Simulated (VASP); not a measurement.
Level of theory: PBE GGA, VASP's PBE PAW potentials (set 64) (plane waves; VASP 6.6.1).

VASP ran on this input.

**POSCAR**
```
Nb16
6.6172210
  1.0000000260   0.0000000000   0.0000000000
  0.5000000130   0.7071068366   0.0000000000
  0.0000000000   0.0000000000   3.1818723555
Nb
16
Cartesian
  1.0000000260   0.3535534183   1.0671222804
  0.5000000130   0.3535534183   1.0671222804
  0.7500000195   0.0000000000   1.0671222804
  0.2500000065   0.0000000000   1.0671222804
  0.0000000000   0.0000000000   1.4075551135
  0.5000000130   0.0000000000   1.4075551135
  0.2500000065   0.3535534183   1.4075551135
  0.7500000195   0.3535534183   1.4075551135
  1.0000000260   0.3535534183   1.7743172420
  0.5000000130   0.3535534183   1.7743172420
  0.7500000195   0.0000000000   1.7743172420
  0.2500000065   0.0000000000   1.7743172420
  0.0000000000   0.0000000000   2.1147500752
  0.5000000130   0.0000000000   2.1147500752
  0.2500000065   0.3535534183   2.1147500752
  0.7500000195   0.3535534183   2.1147500752
```

### INCAR
```
SYSTEM = Nb16
PREC = Normal
ENCUT = 400
EDIFF = 1E-6
NELM = 100
ALGO = Normal
LREAL = .FALSE.
LASPH = .TRUE.
ISMEAR = 1
SIGMA = 0.1
GGA = PE
LMAXMIX = 4
LWAVE = .FALSE.
LCHARG = .FALSE.
NELMIN = 4
LDIPOL = .TRUE.
IDIPOL = 3
DIPOL = 0.5 0.5 0.5
LVHAR = .TRUE.
LORBIT = 11
```

**KPOINTS**
```
Regular mesh
0
gamma
5 6 1
```

POTCAR, in this order: Nb_sv (PBE.64 set). Program: vasp_std. Read from the step before: WAVECAR.

Output of the run:

**OSZICAR**
```
       N       E                     dE             d eps       ncg     rms          rms(c)
DAV:   1    -0.155393678094E+03   -0.15539E+03   -0.12753E-04  5792   0.517E-02    0.291E-02
DAV:   2    -0.155393975763E+03   -0.29767E-03   -0.14811E-03  5744   0.170E-01    0.829E-02
DAV:   3    -0.155393622499E+03    0.35326E-03   -0.73728E-04  5592   0.127E-01    0.649E-03
DAV:   4    -0.155393629243E+03   -0.67440E-05   -0.63224E-05  4680   0.134E-02    0.253E-03
DAV:   5    -0.155393629727E+03   -0.48380E-06   -0.29046E-06  3736   0.503E-03
   1 F= -.15539363E+03 E0= -.15539556E+03  d E =0.579648E-02
```

### OUTCAR
```
------------------------ aborting loop because EDIFF is reached ----------------------------------------
  FORCE on cell =-STRESS in cart. coord.  units (eV):
  Direction    XX          YY          ZZ          XY          YZ          ZX
  --------------------------------------------------------------------------------------
  Total      -11.9960817    -17.1373842     -6.7769789      0.0000000      0.0000000      0.0000000
  in kB      -29.4818872    -42.1172877    -16.6552822      0.0000000      0.0000000      0.0000000
  external PRESSURE =     -29.4181524 kB  Pullay stress =       0.0000000 kB
  volume of cell :      651.92
      direct lattice vectors                 reciprocal lattice vectors
     6.617221172  0.000000000  0.000000000     0.151120837 -0.106858563  0.000000000
     3.308610586  4.679082208  0.000000000     0.000000000  0.213717126  0.000000000
     0.000000000  0.000000000 21.055152570     0.000000000  0.000000000  0.047494313
 POSITION                                       TOTAL-FORCE (eV/Angst)
 -----------------------------------------------------------------------------------
      6.61722      2.33954      7.06138         0.000000     -0.000000      0.147866
      3.30861      2.33954      7.06138         0.000000     -0.000000      0.147866
      4.96292      0.00000      7.06138         0.000000     -0.000000      0.147866
      1.65431      0.00000      7.06138         0.000000      0.000000      0.147866
      0.00000      0.00000      9.31410         0.000000      0.000000      0.121949
      3.30861      0.00000      9.31410         0.000000     -0.000000      0.121949
      1.65431      2.33954      9.31410        -0.000000      0.000000      0.121949
      4.96292      2.33954      9.31410        -0.000000     -0.000000      0.121949
      6.61722      2.33954     11.74105         0.000000     -0.000000     -0.121949
      3.30861      2.33954     11.74105        -0.000000      0.000000     -0.121949
      4.96292      0.00000     11.74105        -0.000000     -0.000000     -0.121949
      1.65431      0.00000     11.74105        -0.000000     -0.000000     -0.121949
      0.00000      0.00000     13.99377        -0.000000      0.000000     -0.147866
      3.30861      0.00000     13.99377        -0.000000     -0.000000     -0.147866
      1.65431      2.33954     13.99377        -0.000000      0.000000     -0.147866
      4.96292      2.33954     13.99377        -0.000000      0.000000     -0.147866
 -----------------------------------------------------------------------------------
    total drift:                                0.000000      0.000000     -0.000000
  FREE ENERGIE OF THE ION-ELECTRON SYSTEM (eV)
  ---------------------------------------------------
  free  energy   TOTEN  =      -155.3936297270 eV

  energy  without entropy=     -155.3994262075  energy(sigma->0) =     -155.39556189

 total charge

# of ion       s       p       d       tot
------------------------------------------
    1        2.218   5.951   2.554  10.722
    2        2.218   5.951   2.554  10.722
    3        2.218   5.951   2.554  10.722
    4        2.218   5.951   2.554  10.722
    5        2.218   6.004   2.488  10.711
    6        2.218   6.004   2.488  10.711
    7        2.218   6.004   2.488  10.711
    8        2.218   6.004   2.488  10.711
    9        2.218   6.004   2.488  10.711
   10        2.218   6.004   2.488  10.711
   11        2.218   6.004   2.488  10.711
   12        2.218   6.004   2.488  10.711
   13        2.218   5.951   2.554  10.722
   14        2.218   5.951   2.554  10.722
   15        2.218   5.951   2.554  10.722
   16        2.218   5.951   2.554  10.722
--------------------------------------------------
tot         35.487  95.641  40.337 171.466
```
(Selected blocks of OUTCAR.)

The run did not end as a converged relaxation.

The cell is a thin slab with vacuum, built from Nb (bcc): (110) face.
